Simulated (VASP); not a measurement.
The cell holds one CoSi2 (fluorite) (111) slab, with vacuum along c, ions free to move until forces fall under 0.03 eV/Å, no reconstruction beyond this cell, dipole correction on.

Data:

```xyz
9
Lattice="3.7895 0.0000 0.0000 -1.8947 3.2818 0.0000 0.0000 0.0000 24.2800" Properties=species:S:1:pos:R:3 pbc="T T T"
Si     1.8947     1.0939     8.2954
Si     0.0000     2.1879    11.2868
Si     0.0000     0.0000     9.8136
Si     3.7895     0.0000    14.4664
Si     1.8947     1.0939    12.9932
Si     0.0000     2.1879    15.9846
Co     0.0000     2.1879     8.9828
Co     3.7895     0.0000    12.1400
Co     1.8947     1.0939    15.2972
```

The numbers are results of PBE GGA, VASP's PBE PAW potentials (set 64) (plane waves; VASP 6.6.1), not measurements. Numerical set-up: 400 eV cut-off, 8×8×1 Γ-centred mesh, first-order Methfessel-Paxton smearing of 0.10 eV, potentials Si Co.

Slab and bulk use different k-meshes, so the surface energy is good to a few per cent at best.

| Item | Value |
|---|---|
| surface energy | 1.53 J/m² |
| work function | 5.18 eV |
| band gap (on the k-mesh) | none (metal, semimetal or under 0.01 eV) |

The cell is a thin slab with vacuum, built from CoSi2 (fluorite): (111) face. The run is not spin-polarised, so no magnetic state was tried.
